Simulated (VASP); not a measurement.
All values below come from optB88-vdW, VASP's PBE PAW potentials (set 64) (plane waves; VASP 6.6.1).

A VASP calculation is set up with these files.

KPOINTS:
```
Automatic
0
Gamma
 18 18 1
```

**INCAR**
```
AGGAC  =  0.0
ALGO  =  Normal
EDIFF  =  1E-6
ENCUT  =  400
GGA  =  BO
ISMEAR  =  1
LASPH  =  .TRUE.
LCHARG  =  .FALSE.
LMAXMIX  =  4
LORBIT  =  11
LREAL  =  .FALSE.
LUSE_VDW  =  .TRUE.
LVHAR  =  .TRUE.
LWAVE  =  .FALSE.
NELM  =  100
NELMIN  =  4
PARAM1  =  0.1833333333
PARAM2  =  0.22
PREC  =  Normal
SIGMA  =  0.1
SYSTEM  =  TiS2 monolayer
```

POSCAR:
```
TiS2 monolayer
1
    3.4138820914    -0.0000000000     0.0000000000
   -1.7069410457     2.9565089880     0.0000000000
   -0.0000000000    -0.0000000000    18.8678676910
S Ti
2 1
Direct
  0.6666670000   0.3333330000   0.4246034433
  0.3333330000   0.6666670000   0.5753965567
  0.0000000000   0.0000000000   0.5000000000
```

POTCAR, in this order: S Ti_sv (PBE.64 set). Program: vasp_std. Read from the step before: WAVECAR.

The run wrote:

### OSZICAR
```
       N       E                     dE             d eps       ncg     rms          rms(c)
DAV:   1    -0.199210675804E+02   -0.19921E+02   -0.56575E+01  1648   0.465E-01    0.580E+00
DAV:   2    -0.149446434896E+02    0.49764E+01   -0.20439E+02  1240   0.202E+01    0.274E+00
DAV:   3    -0.145537241556E+02    0.39092E+00   -0.81891E-01  1640   0.662E+00    0.190E+00
DAV:   4    -0.144160522064E+02    0.13767E+00   -0.29528E-01  1344   0.349E+00    0.109E+00
DAV:   5    -0.142527162446E+02    0.16334E+00   -0.12572E-01  1520   0.234E+00    0.807E-01
DAV:   6    -0.141625378843E+02    0.90178E-01   -0.22399E-02  1432   0.911E-01    0.580E-01
DAV:   7    -0.140634902906E+02    0.99048E-01   -0.15116E-02  1256   0.462E-01    0.394E-01
DAV:   8    -0.140107385018E+02    0.52752E-01   -0.28412E-03  1544   0.210E-01    0.326E-01
DAV:   9    -0.139727784034E+02    0.37960E-01   -0.13471E-03  1344   0.138E-01    0.292E-01
DAV:  10    -0.139351279008E+02    0.37651E-01   -0.20955E-03  1376   0.155E-01    0.253E-01
DAV:  11    -0.139207142144E+02    0.14414E-01   -0.40128E-04  1536   0.703E-02    0.237E-01
DAV:  12    -0.138971143191E+02    0.23600E-01   -0.10894E-03  1312   0.103E-01    0.205E-01
DAV:  13    -0.138800740864E+02    0.17040E-01   -0.84541E-04  1384   0.920E-02    0.178E-01
DAV:  14    -0.138706835795E+02    0.93905E-02   -0.35681E-04  1408   0.580E-02    0.161E-01
DAV:  15    -0.138496142879E+02    0.21069E-01   -0.30739E-03  1232   0.164E-01    0.109E-01
DAV:  16    -0.138459985247E+02    0.36158E-02   -0.29402E-04  1560   0.611E-02    0.958E-02
DAV:  17    -0.138411701702E+02    0.48284E-02   -0.67335E-04  1344   0.782E-02    0.715E-02
DAV:  18    -0.138383253587E+02    0.28448E-02   -0.12268E-03  1408   0.113E-01    0.402E-02
DAV:  19    -0.138384888114E+02   -0.16345E-03   -0.69101E-04  1440   0.103E-01    0.170E-02
DAV:  20    -0.138391422499E+02   -0.65344E-03   -0.15361E-04  1552   0.439E-02    0.981E-03
DAV:  21    -0.138393814219E+02   -0.23917E-03   -0.25857E-05  1432   0.373E-02    0.909E-03
DAV:  22    -0.138393943774E+02   -0.12956E-04   -0.14990E-05  1240   0.351E-02    0.882E-03
DAV:  23    -0.138394766665E+02   -0.82289E-04   -0.21344E-05  1312   0.236E-02    0.843E-03
DAV:  24    -0.138397154869E+02   -0.23882E-03   -0.83075E-05  1544   0.417E-02    0.377E-03
DAV:  25    -0.138397211381E+02   -0.56512E-05   -0.24397E-05  1152   0.304E-02    0.313E-03
DAV:  26    -0.138397281232E+02   -0.69851E-05   -0.15109E-05  1136   0.253E-02    0.104E-03
DAV:  27    -0.138397170925E+02    0.11031E-04   -0.90357E-06  1192   0.302E-02    0.949E-04
DAV:  28    -0.138396975461E+02    0.19546E-04   -0.80284E-06  1200   0.282E-02    0.565E-04
DAV:  29    -0.138396785084E+02    0.19038E-04   -0.15433E-05  1592   0.285E-02    0.477E-04
DAV:  30    -0.138396735242E+02    0.49841E-05   -0.96724E-06  1024   0.249E-02    0.411E-04
DAV:  31    -0.138396691960E+02    0.43283E-05   -0.91114E-06  1048   0.258E-02    0.360E-04
DAV:  32    -0.138396588615E+02    0.10334E-04   -0.13587E-05  1192   0.304E-02    0.355E-04
DAV:  33    -0.138396568506E+02    0.20110E-05   -0.54904E-06  1272   0.211E-02    0.362E-04
DAV:  34    -0.140764055222E+02   -0.23675E+00   -0.20173E+00  1632   0.271E-02    0.105E+00
DAV:  35    -0.138381966134E+02    0.23821E+00   -0.28531E+01  1264   0.182E+00    0.243E-02
DAV:  36    -0.138395012106E+02   -0.13046E-02   -0.13834E-04  1688   0.872E-02    0.933E-03
DAV:  37    -0.138397554975E+02   -0.25429E-03   -0.44387E-05  1360   0.522E-02    0.530E-03
DAV:  38    -0.138397619304E+02   -0.64329E-05   -0.12861E-05  1576   0.387E-02    0.372E-03
DAV:  39    -0.138397623682E+02   -0.43782E-06   -0.82780E-06  1520   0.218E-02
   1 F= -.13839762E+02 E0= -.13839851E+02  d E =0.265554E-03
```

File OUTCAR:
```
------------------------ aborting loop because EDIFF is reached ----------------------------------------
  FORCE on cell =-STRESS in cart. coord.  units (eV):
  Direction    XX          YY          ZZ          XY          YZ          ZX
  --------------------------------------------------------------------------------------
  Total       -0.0911977     -0.0911977     -0.0873101      0.0000000     -0.0000000      0.0000000
  in kB       -0.7672621     -0.7672623     -0.7345550      0.0000000     -0.0000000      0.0000000
  external PRESSURE =      -0.7563598 kB  Pullay stress =       0.0000000 kB
  volume of cell :      190.44
      direct lattice vectors                 reciprocal lattice vectors
     3.413882091  0.000000000  0.000000000     0.292921657  0.169118376  0.000000000
    -1.706941046  2.956508988  0.000000000     0.000000000  0.338236753  0.000000000
     0.000000000  0.000000000 18.867867691     0.000000000  0.000000000  0.053000160
  FREE ENERGIE OF THE ION-ELECTRON SYSTEM (eV)
  ---------------------------------------------------
  free  energy   TOTEN  =       -13.8397623682 eV

  energy  without entropy=      -13.8400279227  energy(sigma->0) =      -13.83985089

 total charge

# of ion       s       p       d       tot
------------------------------------------
    1        1.362   2.383   0.000   3.745
    2        1.362   2.383   0.000   3.745
    3        2.184   6.190   1.808  10.182
--------------------------------------------------
tot          4.908  10.956   1.808  17.672
```
(Selected blocks of OUTCAR.)

### OUTCAR
```
 val. band max:       -2.6108324086   @ k =   0.0000   0.0000   0.0000

 cond. band min:      -2.5540211833   @ k =   0.5000   0.0000   0.0000


 Fermi energy:        -2.5901085204

 k-point     1 :       0.0000    0.0000    0.0000
  band No.  band energies     occupation
      1     -60.2544      2.00000
      2     -36.5889      2.00000
      3     -36.5417      2.00000
      4     -36.5417      2.00000
      5     -16.0772      2.00000
      6     -14.9055      2.00000
      7      -7.1199      2.00000
      8      -5.3758      2.00000
      9      -5.3758      2.00000
     10      -4.0476      2.00000
     11      -2.6108      1.34266
     12      -2.6108      1.34255
     13      -2.2099     -0.00000
     14      -2.2099     -0.00000
     15      -1.5715     -0.00000
     16       2.1442      0.00000

 k-point     2 :       0.0556   -0.0000    0.0000
  band No.  band energies     occupation
      1     -60.2540      2.00000
      2     -36.5882      2.00000
      3     -36.5455      2.00000
      4     -36.5426      2.00000
      5     -16.0421      2.00000
      6     -14.8942      2.00000
      7      -7.0790      2.00000
      8      -5.4968      2.00000
      9      -5.3629      2.00000
     10      -3.9426      2.00000
     11      -2.9832      2.00000
     12      -2.8382      2.00252
     13      -2.0735     -0.00000
     14      -1.9891     -0.00000
     15      -1.5004     -0.00000
     16       2.2042      0.00000

 k-point     3 :       0.1111   -0.0000    0.0000
  band No.  band energies     occupation
      1     -60.2530      2.00000
      2     -36.5860      2.00000
      3     -36.5563      2.00000
      4     -36.5451      2.00000
      5     -15.9393      2.00000
      6     -14.8614      2.00000
      7      -6.9591      2.00000
      8      -5.7648      2.00000
      9      -5.3279      2.00000
     10      -3.7370      2.00000
     11      -3.6434      2.00000
     12      -3.1727      2.00000
     13      -2.0289     -0.00000
...
```

The cell is a sheet with vacuum, built from TiS2 (1T layered).
